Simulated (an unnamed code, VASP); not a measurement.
**Cross-check of Ta (Ta(311) slab) between VASP and the unnamed code**

Aim: how closely do two programs agree when they are given the same cell, functional and k mesh? Of the first pair: The structure shown is the start of the unnamed-code relaxation below; VASP solves that cell, so the two are compared at the walk's first step.

Program: the unnamed code. Level of theory: plane waves, with VASP 6.6.1 beside it; PBE. Results are calculated unless marked as measured.

## (1) The starting structure

The cell holds 26 atoms: 26 Ta. Cell: a = 10.499 Å, b = 4.695 Å, c = 27.513 Å, α = 90.0°, β = 90.0°, γ = 47.9°. It derives from Ta. Slab of Ta cut on (3 1 1), 12.5 A thick, 1 x 1 surface cells, both faces free; (so at first; earlier steps may have moved the atoms). Lattice constants are starting values near those of PBE. Vacuum lies along c.

## (2) the unnamed code: relaxation, PBE

The unnamed code runs on its default PAW (the set named soft_2) files.

The two programs are compared at the cell with which this relaxation starts, whose forces are those of its first step.

The input, input.yaml:

```yaml
crystal:
  lattice:
    - [10.49876, 0.0, 0.0]
    - [3.14963, 3.48205, 0.0]
    - [0.0, 0.0, 27.51272]
  atoms:
    - { symbol: Ta, position: [0.09091, 0.36364, 0.2726] }
    - { symbol: Ta, position: [0.45455, 0.81818, 0.29079] }
    - { symbol: Ta, position: [0.81818, 0.27273, 0.30898] }
    - { symbol: Ta, position: [0.18182, 0.72727, 0.32718] }
    - { symbol: Ta, position: [0.54545, 0.18182, 0.34537] }
    - { symbol: Ta, position: [0.90909, 0.63636, 0.36356] }
    - { symbol: Ta, position: [0.27273, 0.09091, 0.38175] }
    - { symbol: Ta, position: [0.63636, 0.54545, 0.39994] }
    - { symbol: Ta, position: [0.0, 0.0, 0.41814] }
    - { symbol: Ta, position: [0.36364, 0.45455, 0.43633] }
    - { symbol: Ta, position: [0.72727, 0.90909, 0.45452] }
    - { symbol: Ta, position: [0.09091, 0.36364, 0.47271] }
    - { symbol: Ta, position: [0.45455, 0.81818, 0.4909] }
    - { symbol: Ta, position: [0.81818, 0.27273, 0.5091] }
    - { symbol: Ta, position: [0.18182, 0.72727, 0.52729] }
    - { symbol: Ta, position: [0.54545, 0.18182, 0.54548] }
    - { symbol: Ta, position: [0.90909, 0.63636, 0.56367] }
    - { symbol: Ta, position: [0.27273, 0.09091, 0.58186] }
    - { symbol: Ta, position: [0.63636, 0.54545, 0.60006] }
    - { symbol: Ta, position: [0.0, 0.0, 0.61825] }
    - { symbol: Ta, position: [0.36364, 0.45455, 0.63644] }
    - { symbol: Ta, position: [0.72727, 0.90909, 0.65463] }
    - { symbol: Ta, position: [0.09091, 0.36364, 0.67282] }
    - { symbol: Ta, position: [0.45455, 0.81818, 0.69102] }
    - { symbol: Ta, position: [0.81818, 0.27273, 0.70921] }
    - { symbol: Ta, position: [0.18182, 0.72727, 0.7274] }
kpoints:
  mp_grid: { grid: [3, 7, 1] }
hamiltonian:
  xc: pbe
scf:
  occupations: { method: fermi_dirac, width: 0.1 }
output:
  forces: true
relax:
  f_tol: 0.05
  max_steps: 120
```

Command:

```console
$ dft run input.yaml --threads 6 --pin off --max-ram 102400MiB --backend cuda --events-out ev --progress --plain --runs-dir out
```

Numbers of over 12 decimals in the logs are rounded to 6 here.

Output:

```text
Warning: the atoms were moved onto the symmetric positions of the space group found under crystal.symmetry.tolerance 1.0e-5 (fractional; no operation is sought that the atoms, as they stand in a round, miss by more than twice it, and no atom is moved by as much as it), and the run uses the moved positions. Before a round's move an operation carried an atom to 1.14e-4 Å from where it should land, the largest such dist [...]
[...]
SCF 2 converged in 6 iterations: F = -258226.545836 eV  dr2 = 3.49e-5
  greatest PAW one-centre occupation: 1.000 electrons in one spin orbital (limit 2), on the Ta atom at site 20 (counted from 0), in its partial waves of l = 0
relax step   2: F+E_penalty+E_count = -258226.54583614 eV  Δ(F+E_penalty+E_count) = -9.255e-1 eV  max|allowed force component| = 2.798e-1 eV/Å  Δτ_max = 0.1950 Å  (6 SCF iters, dr2 threshold 1.00e-4 eV, accepted)
[...]
relax step   3: F+E_penalty+E_count = -258226.63005826 eV  Δ(F+E_penalty+E_count) = -8.422e-2 eV  max|allowed force component| = 1.744e-1 eV/Å  Δτ_max = 0.1476 Å  (8 SCF iters, dr2 threshold 4.89e-6 eV, accepted)
[...]
relax step   4: F+E_penalty+E_count = -258226.66972221 eV  Δ(F+E_penalty+E_count) = -3.966e-2 eV  max|allowed force component| = 9.577e-2 eV/Å  Δτ_max = 0.0736 Å  (9 SCF iters, accepted)
[...]
relax step   5: F+E_penalty+E_count = -258226.67386996 eV  Δ(F+E_penalty+E_count) = -4.148e-3 eV  max|allowed force component| = 1.712e-1 eV/Å  Δτ_max = 0.0675 Å  (6 SCF iters, dr2 threshold 2.77e-6 eV, accepted)
[...]
relax step   6: F+E_penalty+E_count = -258226.67734504 eV  Δ(F+E_penalty+E_count) = -3.475e-3 eV  max|allowed force component| = 2.645e-2 eV/Å  Δτ_max = 0.0226 Å  (6 SCF iters, dr2 threshold 8.84e-6 eV, accepted)
[...]
relax step   7: F+E_penalty+E_count = -258226.67734524 eV  Δ(F+E_penalty+E_count) = -1.914e-7 eV  max|allowed force component| = 2.646e-2 eV/Å  Δτ_max = 0.0000 Å  (3 SCF iters, accepted)
SCF converged after 3 iterations
Free energy (F): -258226.677345 eV
Harris-Foulkes:  -258226.677345 eV  (|F-HF|=1.45e-8)
Internal energy: -258225.556077 eV  (E = F + TS)
E sigma→0 (E₀):  -258226.116711 eV
Entropy (-TS):   -1.121268 eV (-43.126 meV/atom)
Fermi energy:    6.810857 eV
--- Per-component energies (eV) ---
  E_band       = -6737.284520
  E_kinetic    = 9487.241665
  E_local      = -382362.997896  (includes V_loc(G=0)·N_el)
  E_nonlocal   = 388.977683
  E_hartree    = 186981.630081
  E_xc         = -5661.797959
  E_vxc        = -5280.929788  (∫ρ·V_xc dr)
  E_paw        = -218309.990817  (= ΣΔE_a)
  E_vpaw       = -2932.831507  (= ΣTr[D̂ρ^β])
  E_aug_tail   = 0.003730  (compensation charges beyond the density's cutoff)
  E_ewald      = 151251.377436
  E_smearing   = -1.121268  (= −TS)
  E_closure    = 0.000000  (closes the sum)
  Σ components = -258226.677345   (vs F -258226.677345, Δ=0.00e0)
--- Forces (eV/Å), atoms counted from 1 ---
  atom   1  Ta    -0.00538343     0.00573562    -0.02645913
  atom   2  Ta     0.00411167    -0.00314127    -0.00451309
  atom   3  Ta    -0.00492594     0.00376294    -0.00202599
  atom   4  Ta     0.00488496    -0.00588095    -0.01283721
  atom   5  Ta    -0.01144502     0.01099410     0.01327808
  atom   6  Ta    -0.00394898     0.00509131     0.02477564
  atom   7  Ta    -0.00185457    -0.00023737     0.01204034
  atom   8  Ta    -0.01033545     0.00865051     0.01419278
  atom   9  Ta     0.00657056    -0.00593819    -0.00800367
  atom  10  Ta    -0.00985718     0.00851324    -0.01435479
  atom  11  Ta     0.01440086    -0.01245546     0.01767286
  atom  12  Ta     0.01437066    -0.01433179     0.01047394
  atom  13  Ta     0.00368542    -0.00235890    -0.01537575
  atom  14  Ta    -0.00368542     0.00235890     0.01537575
  atom  15  Ta    -0.01437066     0.01433179    -0.01047394
  atom  16  Ta    -0.01440086     0.01245546    -0.01767286
  atom  17  Ta     0.00985718    -0.00851324     0.01435479
  atom  18  Ta    -0.00657056     0.00593819     0.00800367
  atom  19  Ta     0.01033545    -0.00865051    -0.01419278
  atom  20  Ta     0.00185457     0.00023737    -0.01204034
  atom  21  Ta     0.00394898    -0.00509131    -0.02477564
  atom  22  Ta     0.01144502    -0.01099410    -0.01327808
  atom  23  Ta    -0.00488496     0.00588095     0.01283721
  atom  24  Ta     0.00492594    -0.00376294     0.00202599
  atom  25  Ta    -0.00411167     0.00314127     0.00451309
  atom  26  Ta     0.00538343    -0.00573562     0.02645913
  max |Σ_I F_I| component: 4.34e-18 eV/Å
--- Relaxed structure (7 steps of the walk, 7 accepted, 0 SCFs on fresh bases) ---
  F+E_penalty+E_count = -258226.67734524 eV   max|allowed force component| = 2.646e-2 eV/Å
  atoms:
    - { symbol: Ta, position: [0.072362, 0.391652, 0.283104] }
    - { symbol: Ta, position: [0.430905, 0.853780, 0.295173] }
    - { symbol: Ta, position: [0.817026, 0.274530, 0.313311] }
    - { symbol: Ta, position: [0.185183, 0.722447, 0.326960] }
    - { symbol: Ta, position: [0.544938, 0.182411, 0.343943] }
    - { symbol: Ta, position: [0.907043, 0.639364, 0.365154] }
    - { symbol: Ta, position: [0.268495, 0.097449, 0.381291] }
    - { symbol: Ta, position: [0.629148, 0.556372, 0.398013] }
    - { symbol: Ta, position: [-0.00246651, 0.00374592, 0.418709] }
    - { symbol: Ta, position: [0.364518, 0.453130, 0.436100] }
    - { symbol: Ta, position: [0.726623, 0.910148, 0.454697] }
    - { symbol: Ta, position: [0.092299, 0.361666, 0.473433] }
    - { symbol: Ta, position: [0.456483, 0.815192, 0.490363] }
    - { symbol: Ta, position: [0.816245, 0.275717, 0.509637] }
    - { symbol: Ta, position: [0.180428, 0.729243, 0.526567] }
    - { symbol: Ta, position: [0.546104, 0.180761, 0.545303] }
    - { symbol: Ta, position: [0.908209, 0.637779, 0.563900] }
    - { symbol: Ta, position: [0.275194, 0.087163, 0.581291] }
    - { symbol: Ta, position: [0.643579, 0.534538, 0.601987] }
    - { symbol: Ta, position: [0.00423281, -0.00653998, 0.618709] }
    - { symbol: Ta, position: [0.365685, 0.451546, 0.634846] }
    - { symbol: Ta, position: [0.727790, 0.908498, 0.656057] }
    - { symbol: Ta, position: [0.087545, 0.368462, 0.673040] }
    - { symbol: Ta, position: [0.455701, 0.816379, 0.686689] }
    - { symbol: Ta, position: [0.841823, 0.237129, 0.704827] }
    - { symbol: Ta, position: [0.200366, 0.699257, 0.716896] }
```

Wall time 16 s (1 × NVIDIA H100 80GB HBM3 with 6 threads of AMD EPYC 7R13 (Zen 3), shared host); peak memory 1.3 GiB.

The column dr2 measures how far the density is from self-consistency, as an energy; F and HF (Harris–Foulkes) agree once it is small.

(Part 1 of 3 ends here.)

[Lines on the potential files, build, host, timing and source positions are cut from VASP's logs without a mark.]

[Logs are printed without paths, hosts, clocks, repeated set-up lines and the standing remarks that a program may print on its own settings, such as how far it seeks lower states.]

[Hosts, paths, dates, database ids (printed as entryN), source tags and the programs' standing remarks are cut or masked in the printed files.]

[VASP runs that did not converge can be left out without a line of their own.]
